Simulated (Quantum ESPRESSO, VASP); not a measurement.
An input for Quantum ESPRESSO (LDA (PZ), GBRV 1.5 ultrasoft (LDA) pseudopotentials):

```
&control
 calculation = 'scf',
 prefix = 'scf',
 outdir = './tmp',
 pseudo_dir = './',
 tprnfor = .true.,
 tstress = .true.,
/
&system
 ibrav = 0,
 nat = 2,
 ntyp = 2,
 ecutwfc = 40,
 ecutrho = 200,
 occupations = 'smearing',
 smearing = 'fermi-dirac',
 degauss = 0.000734986,
/
&electrons
 conv_thr = 1.0d-9,
 mixing_beta = 0.4,
/
ATOMIC_SPECIES
Be     9.0122  be_lda_v1.4.uspp.F.UPF
Te   127.6000  te_lda_v1.uspp.F.UPF
ATOMIC_POSITIONS crystal
Be    0.0000000000    0.0000000000    0.0000000000
Te    0.2500000000    0.2500000000    0.2500000000
K_POINTS automatic
5 5 5  0 0 0
CELL_PARAMETERS angstrom
   0.0000000000     2.8150000000     2.8150000000
   2.8150000000     0.0000000000     2.8150000000
   2.8150000000     2.8150000000     0.0000000000
```

Task: Write the VASP files for the same calculation.

Result: One set of files that does it:

POSCAR:
```
BeTe
1
    0.0000000000     2.8150000000     2.8150000000
    2.8150000000     0.0000000000     2.8150000000
    2.8150000000     2.8150000000     0.0000000000
Be Te
1 1
Direct
  0.0000000000   0.0000000000   0.0000000000
  0.2500000000   0.2500000000   0.2500000000
```

File KPOINTS:
```
Automatic mesh
0
Gamma
5 5 5
0 0 0
```

INCAR:
```
ALGO = Normal
EDIFF = 1E-6
ENCUT = 300
ISIF = 2
ISMEAR = -1
LASPH = .TRUE.
LCHARG = .FALSE.
LMAXMIX = 4
LREAL = .FALSE.
LWAVE = .FALSE.
NELM = 100
PREC = Accurate
SIGMA = 0.01
SYSTEM = BeTe
```

POTCAR, in this order: Be Te (LDA.64 set). Program: vasp_std.

The two runs describe the same crystal, functional and task. Each code takes its own potentials, basis and convergence tests.

Both runs use the Perdew-Zunger fit of the LDA.

The structure is a typed BeTe crystal (F-43m). The cell was not relaxed at this level, and it may have been scaled.
